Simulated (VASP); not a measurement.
Here is the system:

```xyz
1
Lattice="-2.0542 2.0542 2.0542 2.0542 -2.0542 2.0542 2.0542 2.0542 -2.0542" Properties=species:S:1:pos:R:3 pbc="T T T"
Na     0.0000     0.0000     0.0000
```

All values below come from PBE GGA, VASP's PBE PAW potentials (set 64) (plane waves; VASP 6.6.1). Run with 520 eV cut-off, 12×12×12 Γ-centred mesh, first-order Methfessel-Paxton smearing of 0.10 eV, potentials Na_pv.

Task: The job: Na (bcc), 1 atom, PBE, static run, 520 eV, 12×12×12 Γ-centred mesh. Roughly how much core time does it take on a busy server core?

Result: About 5 core-seconds (one run on a shared machine, a rough figure). It had 72 irreducible k-points, 7 bands, up to 959 plane waves and 9 electronic steps.

The compound is Na in the bcc structure. This cell is one point of a volume scan, at 0.94 of the reference volume.
